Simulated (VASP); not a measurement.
All values below come from PBEsol GGA, VASP's PBE PAW potentials (set 64) (plane waves; VASP 6.6.1).

Input for VASP

File KPOINTS:
```
Automatic mesh
0
Gamma
10 10 7
0 0 0
```

**INCAR**
```
LREAL = F   # projection in real space or not
GGA = PS   # PBEsol
ENCUT = 300   # plane-wave cut-off (eV)
ISMEAR = -1   # Fermi-Dirac
ALGO = Normal
SYSTEM = NaBi
PREC = Accurate
SIGMA = 0.1
LWAVE = F
ISIF = 2
LASPH = T   # aspherical one-centre terms
LCHARG = F
LMAXMIX = 4
EDIFF = 1E-6
NELM = 100
```

POSCAR:
```
NaBi
1
    3.4052000000     0.0000000000     0.0000000000
    0.0000000000     3.4052000000     0.0000000000
    0.0000000000     0.0000000000     4.8671400000
Na Bi
1 1
Direct
  0.5000000000   0.5000000000   0.5000000000
  0.0000000000   0.0000000000   0.0000000000
```

POTCAR, in this order: Na_pv Bi_d (PBE.64 set). Program: vasp_std.

The resulting files:

### OUTCAR
```
 ion  position               nearest neighbor table
   1  0.500  0.500  0.500-
   2  0.000  0.000  0.000-
  LATTYP: Found a simple tetragonal cell.
 ALAT       =     3.4052000000
 C/A-ratio  =     1.4293257371
 Subroutine PRICEL returns:
 Original cell was already a primitive cell.
 Subroutine GETGRP returns: Found 16 space group operations
The static configuration has the point symmetry D_4h.
The dynamic configuration has the point symmetry D_4h.
 Subroutine INISYM returns: Found 16 space group operations
 Subroutine IBZKPT returns following result:
 Found     84 irreducible k-points:

 Following reciprocal coordinates:
            Coordinates               Weight
  0.000000  0.000000  0.000000      1.000000
  0.100000  0.000000  0.000000      4.000000
  0.200000  0.000000  0.000000      4.000000
  0.300000  0.000000  0.000000      4.000000
  0.400000  0.000000  0.000000      4.000000
  0.500000  0.000000  0.000000      2.000000
  0.100000  0.100000  0.000000      4.000000
  0.200000  0.100000  0.000000      8.000000
  0.300000  0.100000  0.000000      8.000000
  0.400000  0.100000  0.000000      8.000000
  0.500000  0.100000  0.000000      4.000000
  0.200000  0.200000  0.000000      4.000000
  0.300000  0.200000  0.000000      8.000000
  0.400000  0.200000  0.000000      8.000000
  0.500000  0.200000  0.000000      4.000000
  0.300000  0.300000  0.000000      4.000000
  0.400000  0.300000  0.000000      8.000000
  0.500000  0.300000  0.000000      4.000000
  0.400000  0.400000  0.000000      4.000000
  0.500000  0.400000  0.000000      4.000000
  0.500000  0.500000  0.000000      1.000000
  0.000000  0.000000  0.142857      2.000000
  0.100000  0.000000  0.142857      8.000000
  0.200000  0.000000  0.142857      8.000000
  0.300000  0.000000  0.142857      8.000000
  0.400000  0.000000  0.142857      8.000000
  0.500000  0.000000  0.142857      4.000000
  0.100000  0.100000  0.142857      8.000000
  0.200000  0.100000  0.142857     16.000000
  0.300000  0.100000  0.142857     16.000000
  0.400000  0.100000  0.142857     16.000000
  0.500000  0.100000  0.142857      8.000000
  0.200000  0.200000  0.142857      8.000000
  0.300000  0.200000  0.142857     16.000000
  0.400000  0.200000  0.142857     16.000000
  0.500000  0.200000  0.142857      8.000000
  0.300000  0.300000  0.142857      8.000000
  0.400000  0.300000  0.142857     16.000000
  0.500000  0.300000  0.142857      8.000000
  0.400000  0.400000  0.142857      8.000000
   k-points           NKPTS =     84   k-points in BZ     NKDIM =     84   number of bands    NBANDS=     15
   number of dos      NEDOS =    301   number of ions     NIONS =      2
   total plane-waves  NPLWV =  11200
   dimension x,y,z NGX =    20 NGY =   20 NGZ =   28
   dimension x,y,z NGXF=    40 NGYF=   40 NGZF=   56
   ions per type =               1   1
   PREC   = accura    normal or accurate (medium, high low for compatibility)
   ISTART =      0    job   : 0-new  1-cont  2-samecut
   ICHARG =      2    charge: 1-file 2-atom 10-const
   ISPIN  =      1    spin polarized calculation?
   LNONCOLLINEAR =      F non collinear calculations
   LSORBIT =      F    spin-orbit coupling
   INIWAV =      1    electr: 0-lowe 1-rand  2-diag
   ENCUT  =  300.0 eV  22.05 Ry    4.70 a.u.   4.81  4.81  6.87*2*pi/ulx,y,z
   NELM   =    100;   NELMIN=  2; NELMDL= -5     # of ELM steps
   EDIFF  = 0.1E-05   stopping-criterion for ELM
   LREAL  =      F    real-space projection
   NLSPLINE    = F    spline interpolate recip. space projectors
...
```

File OSZICAR:
```
       N       E                     dE             d eps       ncg     rms          rms(c)
DAV:   1     0.154439583665E+03    0.15444E+03   -0.94492E+03  2567   0.120E+03
DAV:   2     0.262926518064E+01   -0.15181E+03   -0.15028E+03  2639   0.348E+02
DAV:   3    -0.622745391666E+01   -0.88567E+01   -0.88239E+01  3192   0.104E+02
DAV:   4    -0.638174018488E+01   -0.15429E+00   -0.15427E+00  2924   0.151E+01
DAV:   5    -0.638770620383E+01   -0.59660E-02   -0.59660E-02  3602   0.236E+00    0.933E-01
DAV:   6    -0.636139091064E+01    0.26315E-01   -0.19983E-02  3123   0.212E+00    0.545E-01
DAV:   7    -0.634780988637E+01    0.13581E-01   -0.30168E-02  3094   0.222E+00    0.139E-01
DAV:   8    -0.634774708539E+01    0.62801E-04   -0.26547E-03  2975   0.762E-01    0.299E-02
DAV:   9    -0.634772947925E+01    0.17606E-04   -0.13402E-04  3213   0.177E-01    0.118E-02
DAV:  10    -0.634772941434E+01    0.64917E-07   -0.10399E-05  3406   0.319E-02    0.230E-03
DAV:  11    -0.634772963253E+01   -0.21820E-06   -0.38768E-07  1750   0.703E-03
   1 F= -.63477296E+01 E0= -.63342856E+01  d E =-.268880E-01
```

**OUTCAR**
```
------------------------ aborting loop because EDIFF is reached ----------------------------------------
  FORCE on cell =-STRESS in cart. coord.  units (eV):
  Direction    XX          YY          ZZ          XY          YZ          ZX
  --------------------------------------------------------------------------------------
  Total       -0.2245681     -0.2245681     -0.2444150      0.0000000      0.0000000      0.0000000
  in kB       -6.3752838     -6.3752838     -6.9387206      0.0000000      0.0000000      0.0000000
  external PRESSURE =      -6.5630960 kB  Pullay stress =       0.0000000 kB
  volume of cell :       56.44
      direct lattice vectors                 reciprocal lattice vectors
     3.405200000  0.000000000  0.000000000     0.293668507  0.000000000  0.000000000
     0.000000000  3.405200000  0.000000000     0.000000000  0.293668507  0.000000000
     0.000000000  0.000000000  4.867140000     0.000000000  0.000000000  0.205459469
  FREE ENERGIE OF THE ION-ELECTRON SYSTEM (eV)
  ---------------------------------------------------
  free  energy   TOTEN  =        -6.3477296325 eV

  energy  without entropy=       -6.3208416130  energy(sigma->0) =       -6.33428562
```
(Selected blocks of OUTCAR.)

At this cut-off the stress carries a Pulay error, which pulls relaxed volumes low.

The structure comes from a computed database's NaBi entry (P4/mmm); how it stands against other phases isn't given here. The cell was not relaxed at this level.
